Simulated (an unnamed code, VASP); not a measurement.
# Cross-check of CF (F-CC-F chair 5 layers, AA) between VASP and the unnamed code, part 3 of 3

Wanted: the spread between two codes on one cell, functional and k mesh. Of the first pair: The structure shown is the start of the unnamed-code relaxation below; VASP solves that cell, so the two are compared at the walk's first step.

VASP 6.6.1 and the unnamed code.

So far. Step 4 (Differences): The forces differ by 246 meV/Å r.m.s., which is 22.3 % of the r.m.s. force of 1.104 eV/Å (both taken over all components). Where the cell holds vacuum, a pressure given here is an average over it and none of the material. Step 5 (unnamed code: relaxation, PBE with D3(BJ)): This is the run of step 2 again, met here at its other cell.

### 6. VASP: single point, PBE with D3(BJ), relaxed cell, pair 2

Level of this step: PBE with D3(BJ); plane waves and PAW (F, C) (VASP).

The same cell, functional, mesh and smearing now go to VASP, with its own data sets.

INCAR

```
SYSTEM = CF
PREC = Accurate
ENCUT = 520
EDIFF = 1E-06
NELM = 120
ISMEAR = -1
SIGMA = 0.05
LREAL = .FALSE.
ALGO = Normal
GGA = PE
IVDW = 12
NBANDS = 75
LORBIT = 11
LWAVE = .FALSE.
LCHARG = .FALSE.
ISIF = 2
LDIPOL = .TRUE.
IDIPOL = 3
DIPOL = 0.5 0.5 0.29
LVHAR = .TRUE.
LASPH = .TRUE.
GGA_COMPAT = .FALSE.
EFERMI = MIDGAP
NELMDL = -8
KPAR = 4
```

POSCAR

```
CF
1.0
    2.5975701645      0.0000000000      0.0000000000
   -1.2987850822      2.2495617505      0.0000000000
    0.0000000000      0.0000000000     77.0666666625
F C
10 10
Direct
    0.6666666666      0.3333333332      0.1146692013
    0.3333333332      0.6666666666      0.1566424292
    0.6666666666      0.3333333332      0.1916631923
    0.3333333332      0.6666666666      0.2336301667
    0.6666666666      0.3333333332      0.2685927274
    0.3333333332      0.6666666666      0.3105595217
    0.6666666666      0.3333333332      0.3455220825
    0.3333333332      0.6666666666      0.3874890568
    0.6666666666      0.3333333332      0.4225098200
    0.3333333332      0.6666666666      0.4644830478
    0.6666666666      0.3333333332      0.1324647319
    0.3333333332      0.6666666666      0.1388509924
    0.6666666666      0.3333333332      0.2094543294
    0.3333333332      0.6666666666      0.2158391373
    0.6666666666      0.3333333332      0.2863837430
    0.3333333332      0.6666666666      0.2927685062
    0.6666666666      0.3333333332      0.3633131119
    0.3333333332      0.6666666666      0.3696979198
    0.6666666666      0.3333333332      0.4403012568
    0.3333333332      0.6666666666      0.4466875172
```

KPOINTS

```
Automatic mesh
0
Gamma
18 18 1
0 0 0
```

The projector-augmented-wave data sets are F and C (PBE family, release 64).

Command:

```console
mpirun -np 4 vasp_std
```

What it wrote:

```text
[banner, memory and clock lines left out]
running    4 mpi-ranks, on    1 nodes
[...]
[... a notice as in an earlier step ...]

 LDA part: xc-table for (Slater+PW92), standard interpolation
 [... a notice as in an earlier step ...]

 POSCAR, INCAR and KPOINTS ok, starting setup
[...]
entering main loop
       N       E                     dE             d eps       ncg     rms          rms(c)
DAV:   1     0.990477011440E+03    0.99048E+03   -0.54002E+04  6062   0.126E+03
DAV:   2    -0.274308363087E+02   -0.10179E+04   -0.96379E+03  7228   0.334E+02
DAV:   3    -0.128564615263E+03   -0.10113E+03   -0.10027E+03  6747   0.110E+02
DAV:   4    -0.130563667028E+03   -0.19991E+01   -0.19904E+01  6940   0.173E+01
[...]
DAV:  22    -0.126083596951E+03   -0.31219E-05   -0.19812E-07  5005   0.207E-03    0.710E-04
DAV:  23    -0.126083598294E+03   -0.13436E-05   -0.58878E-08  4727   0.116E-03    0.399E-04
DAV:  24    -0.126083598749E+03   -0.45445E-06   -0.16389E-08  4309   0.515E-04
   1 F= -.12778248E+03 E0= -.12778248E+03  d E =-.225468E-13
```

From OUTCAR (step 6):

```text
 Edisp (eV)   -1.69888

  Total      -0.25844    -0.25844     4.93199    -0.00000     0.00000    -0.00000
  in kB      -0.91947    -0.91947    17.54691    -0.00000     0.00000    -0.00000
  external pressure =        5.24 kB  Pullay stress =        0.00 kB

 POSITION                                       TOTAL-FORCE (eV/Angst)
 -----------------------------------------------------------------------------------
      1.29879      0.74985      8.83717         0.000000     -0.000000     -0.389883
     -0.00000      1.49971     12.07191        -0.000000     -0.000000      0.390514
      1.29879      0.74985     14.77084        -0.000000      0.000000     -0.390588
     -0.00000      1.49971     18.00510        -0.000000      0.000000      0.389968
      1.29879      0.74985     20.69955        -0.000000      0.000000     -0.389041
     -0.00000      1.49971     23.93379         0.000000      0.000000      0.389041
      1.29879      0.74985     26.62824         0.000000     -0.000000     -0.389968
     -0.00000      1.49971     29.86249         0.000000     -0.000000      0.390588
      1.29879      0.74985     32.56142         0.000000      0.000000     -0.390514
     -0.00000      1.49971     35.79616        -0.000000      0.000000      0.389883
      1.29879      0.74985     10.20862        -0.000000     -0.000000      0.338855
     -0.00000      1.49971     10.70078         0.000000     -0.000000     -0.339211
      1.29879      0.74985     16.14195         0.000000     -0.000000      0.339320
     -0.00000      1.49971     16.63400         0.000000     -0.000000     -0.339258
[...]
-----------------------------------------------------------------------------------
    total drift:                                0.000003      0.000005     -0.000214

  FREE ENERGIE OF THE ION-ELECTRON SYSTEM (eV)
  ---------------------------------------------------
  free  energy   TOTEN  =      -127.7824761135 eV

  energy  without entropy=     -127.7824761135  energy(sigma->0) =     -127.78247611

[... 1 part as in an earlier step ...]

[... 2 further parts left out ...]
[key lines of the parts left out:]
E-fermi :  -2.5674
```

### 7. Comparison

Compared:

| quantity | unnamed code | VASP | difference |
| --- | --- | --- | --- |
| gap on the k mesh (eV) | 3.008 | 2.962 | +0.046 |

Forces on 7 of the 20 atoms, those with the largest forces and the largest differences (eV/Å; atoms numbered as in POSCAR):

| atom | unnamed code x, y, z | VASP x, y, z |
| --- | --- | --- |
| F2 | 0.000, 0.000, 0.000 | 0.000, 0.000, 0.391 |
| F3 | 0.000, 0.000, 0.000 | 0.000, 0.000, -0.391 |
| F4 | 0.000, 0.000, 0.000 | 0.000, 0.000, 0.390 |
| F7 | 0.000, 0.000, 0.000 | 0.000, 0.000, -0.390 |
| F8 | 0.000, 0.000, 0.000 | 0.000, 0.000, 0.391 |
| F9 | 0.000, 0.000, 0.000 | 0.000, 0.000, -0.391 |
| F10 | 0.000, 0.000, 0.000 | 0.000, 0.000, 0.390 |

The forces differ by 211 meV/Å r.m.s., where the r.m.s. force is 0.000 eV/Å in the unnamed code and 0.211 eV/Å in VASP: the atoms lie near their places of rest in the unnamed code, so a percentage would say little (all taken over all components). A gap on the mesh is an upper bound, since the band edges may lie between its points. Where the cell holds vacuum, a pressure given here is an average over it and none of the material.

### 8. Summary of results

```json
{"r.m.s. force difference (single point, PBE with D3(BJ), start cell, pair 1)": "22 % of the r.m.s. force", "r.m.s. force difference (single point, PBE with D3(BJ), relaxed cell, pair 2)": "100 % of the r.m.s. force", "difference in gap on the k mesh (single point, PBE with D3(BJ), relaxed cell, pair 2)": "0.046 eV"}
```

What this shows: The r.m.s. force difference is 100 % of the r.m.s. force (single point, PBE with D3(BJ), relaxed cell, pair 2), beyond the 3 % picked in this series as the mark of a large difference. What causes the difference of the single point, PBE with D3(BJ), start cell, pair 1 pair stays open here. What causes the difference of the single point, PBE with D3(BJ), relaxed cell, pair 2 pair stays open here. Such differences can come from data sets, numerical settings and the points named under the comparisons, not from the functional's error against experiment.

[Lines on the potential files, build, host, timing and source positions are cut from VASP's logs without a mark.]

[Logs are printed without paths, hosts, clocks, repeated set-up lines and the standing remarks that a program may print on its own settings, such as how far it seeks lower states.]

[Hosts, paths, dates, database ids (printed as entryN), source tags and the programs' standing remarks are cut or masked in the printed files.]

[VASP runs that did not converge can be left out without a line of their own.]
